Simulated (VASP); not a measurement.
All values below come from PBE GGA with spin-orbit coupling, VASP's PBE PAW potentials (set 64) (plane waves; VASP 6.6.1).

VASP input:

POSCAR:
```
CoSn
1
    5.2476140000     0.0000000000     0.0000000000
   -2.6238070000     4.5445670000     0.0000000000
    0.0000000000     0.0000000000     4.1888460000
Co Sn
3 3
Direct
  0.0000000000   0.5000000000   0.0000000000
  0.5000000000   0.0000000000   0.0000000000
  0.5000000000   0.5000000000   0.0000000000
  0.6666670000   0.3333330000   0.5000000000
  0.3333330000   0.6666670000   0.5000000000
  0.0000000000   0.0000000000   0.0000000000
```

**INCAR**
```
! general
SYSTEM       =CoSn
PREC         =Accurate
ENCUT        =300
LREAL        =F
LASPH        =T

! electronic loop
EDIFF        =1E-6
NELM         =100
ALGO         =Normal
LMAXMIX      =4

! smearing
ISMEAR       =-1
SIGMA        =0.1

! functional
GGA          =PE
GGA_COMPAT   =F

! spin
MAGMOM       =18*0.0
LSORBIT      =T
LNONCOLLINEAR=T

! ions
ISIF         =2

! output
LWAVE        =F
LCHARG       =F
LORBIT       =11
```

File KPOINTS:
```
Regular mesh
0
gamma
  6 6 7
```

POTCAR, in this order: Co Sn_d (PBE.64 set). Program: vasp_ncl.

Output of the run:

**OSZICAR**
```
       N       E                     dE             d eps       ncg     rms          rms(c)
DAV:   1     0.665044031348E+03    0.66504E+03   -0.21753E+04  4674   0.196E+03
DAV:   2     0.833298673461E+02   -0.58171E+03   -0.56751E+03  4592   0.577E+02
DAV:   3    -0.283064841887E+02   -0.11164E+03   -0.10686E+03  4628   0.227E+02
DAV:   4    -0.357525457904E+02   -0.74461E+01   -0.72693E+01  5242   0.670E+01
DAV:   5    -0.359702119015E+02   -0.21767E+00   -0.21702E+00  5684   0.107E+01    0.147E+01
DAV:   6    -0.374309564581E+02   -0.14607E+01   -0.32397E+01  5764   0.507E+01    0.152E+01
DAV:   7    -0.336583377819E+02    0.37726E+01   -0.15477E+01  5242   0.392E+01    0.538E+00
DAV:   8    -0.334958574411E+02    0.16248E+00   -0.17359E+00  4968   0.834E+00    0.174E+00
DAV:   9    -0.334632434436E+02    0.32614E-01   -0.20026E-01  5560   0.487E+00    0.643E-01
DAV:  10    -0.334627745816E+02    0.46886E-03   -0.15748E-02  5472   0.100E+00    0.442E-01
DAV:  11    -0.334612366079E+02    0.15380E-02   -0.20412E-03  5902   0.445E-01    0.168E-01
DAV:  12    -0.334611676202E+02    0.68988E-04   -0.60577E-04  5894   0.229E-01    0.474E-02
DAV:  13    -0.334611891414E+02   -0.21521E-04   -0.11773E-04  5084   0.987E-02    0.204E-02
DAV:  14    -0.334611917097E+02   -0.25683E-05   -0.13550E-05  5728   0.342E-02    0.111E-02
DAV:  15    -0.334611908524E+02    0.85730E-06   -0.21910E-06  4276   0.135E-02
   1 F= -.33461191E+02 E0= -.33395441E+02  d E =-.131499E+00  mag=     0.0000     0.0000    -0.0000
```

File OUTCAR:
```
------------------------ aborting loop because EDIFF is reached ----------------------------------------
  FORCE on cell =-STRESS in cart. coord.  units (eV):
  Direction    XX          YY          ZZ          XY          YZ          ZX
  --------------------------------------------------------------------------------------
  Total        2.0831965      2.0831964      2.5966142      0.0000000     -0.0000000      0.0000000
  in kB       33.4111961     33.4111956     41.6456100      0.0000000     -0.0000000      0.0000000
  external PRESSURE =      36.1560006 kB  Pullay stress =       0.0000000 kB
  volume of cell :       99.90
      direct lattice vectors                 reciprocal lattice vectors
     5.247614000  0.000000000  0.000000000     0.190562797  0.110021483  0.000000000
    -2.623807000  4.544567000  0.000000000     0.000000000  0.220042966  0.000000000
     0.000000000  0.000000000  4.188846000     0.000000000  0.000000000  0.238729235
 POSITION                                       TOTAL-FORCE (eV/Angst)
 -----------------------------------------------------------------------------------
     -1.31190      2.27228      0.00000         0.000000      0.000000      0.000000
      2.62381      0.00000      0.00000         0.000000      0.000000      0.000000
      1.31190      2.27228      0.00000         0.000000      0.000000      0.000000
      2.62381      1.51485      2.09442         0.000000      0.000000     -0.000000
     -0.00000      3.02971      2.09442        -0.000000     -0.000000      0.000000
      0.00000      0.00000      0.00000         0.000000      0.000000      0.000000
 -----------------------------------------------------------------------------------
    total drift:                                0.000000      0.000000     -0.000000
  FREE ENERGIE OF THE ION-ELECTRON SYSTEM (eV)
  ---------------------------------------------------
  free  energy   TOTEN  =       -33.4611908524 eV

  energy  without entropy=      -33.3296914221  energy(sigma->0) =      -33.39544114

 total charge

# of ion       s       p       d       tot
------------------------------------------
    1        0.405   0.474   7.465   8.344
    2        0.405   0.474   7.465   8.344
    3        0.405   0.474   7.465   8.344
    4        1.131   1.271  10.069  12.471
    5        1.131   1.271  10.069  12.471
    6        1.161   1.124  10.036  12.321
--------------------------------------------------
tot          4.637   5.089  52.568  62.294

 magnetization (x)

# of ion       s       p       d       tot
------------------------------------------
    1        0.000  -0.000   0.000   0.000
    2       -0.000   0.000   0.000   0.000
    3        0.000  -0.000   0.000   0.000
    4        0.000   0.000   0.000   0.000
    5        0.000   0.000   0.000   0.000
    6        0.000  -0.000  -0.000  -0.000
--------------------------------------------------
tot          0.000   0.000   0.000   0.000

 magnetization (y)

# of ion       s       p       d       tot
------------------------------------------
    1        0.000  -0.000   0.000   0.000
    2        0.000   0.000   0.000   0.000
    3       -0.000   0.000   0.000   0.000
    4        0.000   0.000  -0.000  -0.000
    5        0.000   0.000  -0.000  -0.000
    6        0.000   0.000  -0.000   0.000
--------------------------------------------------
tot          0.000   0.000  -0.000  -0.000

 magnetization (z)

# of ion       s       p       d       tot
------------------------------------------
    1       -0.000  -0.000   0.000  -0.000
    2        0.000   0.000   0.000   0.000
    3        0.000   0.000  -0.000   0.000
    4        0.000   0.000   0.000   0.000
    5        0.000   0.000   0.000   0.000
    6        0.000  -0.000  -0.000   0.000
--------------------------------------------------
tot          0.000  -0.000   0.000   0.000

 Ion:    1  E_soc:     -0.0171621

 Ion:    2  E_soc:     -0.0171621

 Ion:    3  E_soc:     -0.0171621

 Ion:    4  E_soc:     -0.1041185

 Ion:    5  E_soc:     -0.1041185

 Ion:    6  E_soc:     -0.1053129
```
(Selected blocks of OUTCAR.)

At this cut-off the stress carries a Pulay error, which pulls relaxed volumes low.

The structure comes from a computed database's CoSn entry, with the cell rescaled; the positive pressure shows that it is compressed at this level. How it stands against other phases isn't given here. The cell was not relaxed at this level. The run is one of a series of settings (GGA_COMPAT = .FALSE., LNONCOLLINEAR = .TRUE., LSORBIT = .TRUE., MAGMOM = 0.0 0.0 0.0 0.0 0.0 0.0 0.0 0.0 0.0 0.0 0.0 0.0 0.0 0.0 0.0 0.0 0.0 0.0, program vasp_ncl against the base run), some of them coarse on purpose.
